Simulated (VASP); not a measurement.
Crystal: NaCr.

```
CELL_PARAMETERS angstrom
3.26383 0.00000 0.00000
0.00000 3.26383 0.00000
0.00000 0.00000 3.26383
ATOMIC_POSITIONS crystal
Na 0.50000 0.50000 0.50000
Cr 0.00000 0.00000 0.00000
```

The cell was built by a generator and needn't be a form met in nature.

```yaml
Program: VASP 6.6.1
Task: relaxation of cell and atoms
Functional: r2SCAN
Potentials_or_basis: VASP PAW PBE potentials, release 64 (Na_pv, Cr_pv)
Cutoff: 600 eV
k_mesh: 8 × 8 × 8
Occupations: methfessel-paxton, width 0.1 eV
Spin: collinear spin, ferromagnetic start
Starting_moments: "[0.0, 3.0] μB"
```

At the start: pressure 16.1 GPa; volume 17.38 Å³/atom.

Where does the relaxation end?

Over 5 steps the energy falls by 296.0 meV/atom and the volume is 25.37 Å³/atom (+45.9 %); space group Pm-3m (No. 221, to 0.05 Å); moment 5.11 μB per cell.

The path:
| step | energy change (eV) | largest force (eV/Å) | pressure (GPa) | volume (Å³) |
| --- | --- | --- | --- | --- |
| 1 | 0.0000 | 0.0000 | 16.07 | 34.77 |
| 2 | -0.5215 | 0.0000 | 4.13 | 44.30 |
| 3 | -0.5905 | 0.0000 | 0.46 | 49.52 |
| 4 | -0.5919 | 0.0000 | 0.16 | 50.29 |
| 5 | -0.5920 | 0.0000 | 0.00 | 50.74 |

Final structure:
```
CELL_PARAMETERS angstrom
3.70201 0.00000 0.00000
0.00000 3.70201 0.00000
0.00000 0.00000 3.70201
ATOMIC_POSITIONS crystal
Na 0.50000 0.50000 0.50000
Cr 0.00000 0.00000 0.00000
```

Caveat: the volume moved by over 15 % at a fixed basis, so the end points are rough; the PAW data sets were made with another functional, which shifts forces and pressure a little.

The r2SCAN cell relaxation behind this (2 atoms in its input) needed 16 min of wall time on one MPI rank of Intel Xeon Platinum 8259CL (Skylake/Cascade Lake). The command was `mpirun -np 1 vasp_std > vasp.out`. The host was shared, so the time is rough.
